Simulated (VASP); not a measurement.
Computed with PBEsol GGA, VASP's PBE PAW potentials (set 64) (plane waves; VASP). For the alloy's cell: Settings: 520 eV cut-off, 7×7×13 Γ-centred mesh, tetrahedra with Blöchl corrections, potentials Zr_sv C Nb_sv.

```
end member       E (eV/atom)  V (Å³/atom)  gap (eV)
---------------  -----------  -----------  --------
NbC (rock salt)     -10.9286        11.00      0.00
ZrC (rock salt)     -10.2863        12.75      0.00
```

An ordered cell with a fraction 0.75 of the second end member relaxes to

```cif
data_C8Nb2Zr6
_chemical_formula_sum 'Zr6 C8 Nb2'
_space_group_name_H-M_alt 'Cmmm'
_space_group_IT_number 65
_space_group_name_Hall '-C 2 2'
_cell_length_a 6.52808
_cell_length_b 9.21408
_cell_length_c 3.25853
_cell_angle_alpha 90.000
_cell_angle_beta 90.000
_cell_angle_gamma 90.000
loop_
_atom_site_label
_atom_site_type_symbol
_atom_site_symmetry_multiplicity
_atom_site_Wyckoff_symbol
_atom_site_fract_x
_atom_site_fract_y
_atom_site_fract_z
_atom_site_occupancy
Zr1 Zr 2 a 0.00000 0.00000 0.00000 1
Zr2 Zr 4 f 0.25000 0.25000 0.50000 1
C1 C 4 i 0.00000 0.25452 0.00000 1
C2 C 4 h 0.24153 0.50000 0.50000 1
Nb1 Nb 2 b 0.00000 0.50000 0.00000 1
```
(The calculation used a cell of 8 atoms; values per cell refer to that cell.)

Question: Estimate the mixing energy, the deviation from a linear volume and the gap.

Answer: Its energy is -10.4623 eV/atom, so the mixing energy is -15 meV/atom. The volume of 12.25 Å³/atom lies -0.5 % from the linear mean. The cell is without a gap at this level.
